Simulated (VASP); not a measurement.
Method: SCAN meta-GGA, VASP's PBE PAW potentials (set 64) (plane waves; VASP 6.6.1).

A VASP calculation is set up with these files.

### INCAR
```
SYSTEM  =  SrTe
PREC  =  Accurate; ENCUT  =  520; LREAL  =  F
LASPH  =  T
EDIFF  =  1E-7; NELM  =  100; ALGO  =  Normal
LMAXMIX  =  4; LMIXTAU  =  T
ISMEAR  =  0; SIGMA  =  0.05
METAGGA  =  SCAN
ISIF  =  2
LWAVE  =  F; LCHARG  =  F
```

### POSCAR
```
SrTe
6.7029470
  0.0000000000   0.4999999727   0.4999999727
  0.4999999727   0.0000000000   0.4999999727
  0.4999999727   0.4999999727   0.0000000000
Sr Te
1 1
Cart
  0.0000000000   0.0000000000   0.0000000000
  0.4999999727   0.4999999727   0.4999999727
```

### KPOINTS
```
Automatic mesh
0
Gamma
7 7 7
0 0 0
```

POTCAR, in this order: Sr_sv Te (PBE.64 set). Program: vasp_std.

The resulting files:

**OUTCAR**
```
 ion  position               nearest neighbor table
   1  0.000  0.000  0.000-   2 3.35   2 3.35   2 3.35   2 3.35   2 3.35   2 3.35
   2  0.500  0.500  0.500-   1 3.35   1 3.35   1 3.35   1 3.35   1 3.35   1 3.35
  LATTYP: Found a face centered cubic cell.
 ALAT       =     6.7029466340
 Subroutine PRICEL returns:
 Original cell was already a primitive cell.
 Subroutine GETGRP returns: Found 48 space group operations
The static configuration has the point symmetry O_h .
The dynamic configuration has the point symmetry O_h .
 Subroutine INISYM returns: Found 48 space group operations
 Subroutine IBZKPT returns following result:
 Found     20 irreducible k-points:

 Following reciprocal coordinates:
            Coordinates               Weight
  0.000000  0.000000  0.000000      1.000000
  0.142857  0.000000  0.000000      8.000000
  0.285714  0.000000  0.000000      8.000000
  0.428571  0.000000  0.000000      8.000000
  0.142857  0.142857  0.000000      6.000000
  0.285714  0.142857  0.000000     24.000000
  0.428571  0.142857  0.000000     24.000000
 -0.428571  0.142857  0.000000     24.000000
 -0.285714  0.142857  0.000000     24.000000
 -0.142857  0.142857  0.000000     12.000000
  0.285714  0.285714  0.000000      6.000000
  0.428571  0.285714  0.000000     24.000000
 -0.428571  0.285714  0.000000     24.000000
 -0.285714  0.285714  0.000000     12.000000
  0.428571  0.428571  0.000000      6.000000
 -0.428571  0.428571  0.000000     12.000000
  0.428571  0.285714  0.142857     24.000000
 -0.428571  0.285714  0.142857     48.000000
 -0.428571  0.428571  0.142857     24.000000
 -0.285714  0.428571  0.142857     24.000000
   k-points           NKPTS =     20   k-points in BZ     NKDIM =     20   number of bands    NBANDS=     12
   number of dos      NEDOS =    301   number of ions     NIONS =      2
   total plane-waves  NPLWV =  46656
   dimension x,y,z NGX =    36 NGY =   36 NGZ =   36
...
```

**OSZICAR**
```
       N       E                     dE             d eps       ncg     rms          rms(c)
DAV:   1     0.132568380995E+02    0.13257E+02   -0.71082E+03   480   0.118E+03
DAV:   2    -0.627988004962E+02   -0.76056E+02   -0.72035E+02   580   0.204E+02
DAV:   3    -0.676501276249E+02   -0.48513E+01   -0.47988E+01   760   0.466E+01
DAV:   4    -0.678826782334E+02   -0.23255E+00   -0.23205E+00   676   0.943E+00
DAV:   5    -0.678876651512E+02   -0.49869E-02   -0.49855E-02   696   0.120E+00    0.127E+01
DAV:   6    -0.630524971642E+02    0.48352E+01   -0.29827E+00   556   0.121E+01    0.950E+00
DAV:   7    -0.641869369864E+02   -0.11344E+01   -0.10777E+00   552   0.123E+01    0.168E+00
DAV:   8    -0.640702194204E+02    0.11672E+00   -0.92982E-01   752   0.758E+00    0.282E+00
DAV:   9    -0.633305678231E+02    0.73965E+00   -0.26294E-01   488   0.597E+00    0.693E-01
DAV:  10    -0.634129788656E+02   -0.82411E-01   -0.20145E-01   716   0.464E+00    0.119E+00
DAV:  11    -0.633878236867E+02    0.25155E-01   -0.17194E-02   604   0.164E+00    0.944E-01
DAV:  12    -0.634180669589E+02   -0.30243E-01   -0.32200E-02   484   0.249E+00    0.473E-01
DAV:  13    -0.634370579433E+02   -0.18991E-01   -0.93234E-03   512   0.121E+00    0.398E-01
DAV:  14    -0.634549463871E+02   -0.17888E-01   -0.12611E-02   492   0.163E+00    0.282E-01
DAV:  15    -0.634552269163E+02   -0.28053E-03   -0.10806E-03   704   0.372E-01    0.696E-02
DAV:  16    -0.634552158368E+02    0.11079E-04   -0.21272E-04   568   0.183E-01    0.862E-02
DAV:  17    -0.634553499996E+02   -0.13416E-03   -0.25408E-04   544   0.202E-01    0.196E-02
DAV:  18    -0.634554081803E+02   -0.58181E-04   -0.26314E-04   520   0.221E-01    0.371E-02
DAV:  19    -0.634554036690E+02    0.45113E-05   -0.12737E-05   688   0.397E-02    0.217E-02
DAV:  20    -0.634554043891E+02   -0.72006E-06   -0.27935E-07   544   0.677E-03    0.209E-02
DAV:  21    -0.634554090347E+02   -0.46457E-05   -0.22074E-06   760   0.189E-02    0.186E-02
DAV:  22    -0.634554106481E+02   -0.16133E-05   -0.98943E-06   516   0.443E-02    0.171E-02
DAV:  23    -0.634554091221E+02    0.15260E-05   -0.69688E-07   596   0.956E-03    0.822E-03
DAV:  24    -0.634554067252E+02    0.23968E-05   -0.23223E-07   532   0.633E-03    0.782E-03
DAV:  25    -0.634554038876E+02    0.28377E-05   -0.47973E-07   520   0.876E-03    0.531E-03
DAV:  26    -0.634554041837E+02   -0.29611E-06   -0.50889E-07   524   0.108E-02    0.185E-03
DAV:  27    -0.634554047647E+02   -0.58100E-06   -0.42289E-08   416   0.314E-03    0.102E-03
DAV:  28    -0.634554043243E+02    0.44043E-06   -0.90149E-09   320   0.135E-03    0.761E-04
DAV:  29    -0.634554039011E+02    0.42314E-06   -0.46314E-09   308   0.102E-03    0.161E-04
DAV:  30    -0.634554037986E+02    0.10247E-06   -0.57725E-09   300   0.119E-03    0.150E-04
DAV:  31    -0.634554036604E+02    0.13821E-06   -0.75260E-10   300   0.380E-04    0.207E-04
DAV:  32    -0.634554036906E+02   -0.30216E-07   -0.83205E-10   300   0.383E-04
   1 F= -.63455404E+02 E0= -.63455404E+02  d E =-.442776E-23
```

OUTCAR:
```
------------------------ aborting loop because EDIFF is reached ----------------------------------------
  FORCE on cell =-STRESS in cart. coord.  units (eV):
  Direction    XX          YY          ZZ          XY          YZ          ZX
  --------------------------------------------------------------------------------------
  Total        0.0105785      0.0105785      0.0105785     -0.0000000     -0.0000000      0.0000000
  in kB        0.2251107      0.2251107      0.2251107     -0.0000000     -0.0000000      0.0000000
  external PRESSURE =       0.2251107 kB  Pullay stress =       0.0000000 kB
  volume of cell :       75.29
      direct lattice vectors                 reciprocal lattice vectors
     0.000000000  3.351473317  3.351473317    -0.149188119  0.149188119  0.149188119
     3.351473317  0.000000000  3.351473317     0.149188119 -0.149188119  0.149188119
     3.351473317  3.351473317  0.000000000     0.149188119  0.149188119 -0.149188119
 POSITION                                       TOTAL-FORCE (eV/Angst)
 -----------------------------------------------------------------------------------
      0.00000      0.00000      0.00000         0.000000      0.000000     -0.000000
      3.35147      3.35147      3.35147         0.000000      0.000000      0.000000
 -----------------------------------------------------------------------------------
    total drift:                                0.000000      0.000000      0.000000
  FREE ENERGIE OF THE ION-ELECTRON SYSTEM (eV)
  ---------------------------------------------------
  free  energy   TOTEN  =       -63.4554036906 eV

  energy  without entropy=      -63.4554036906  energy(sigma->0) =      -63.45540369
```
(Selected blocks of OUTCAR.)

The compound is SrTe in the rock salt structure. It was relaxed first.
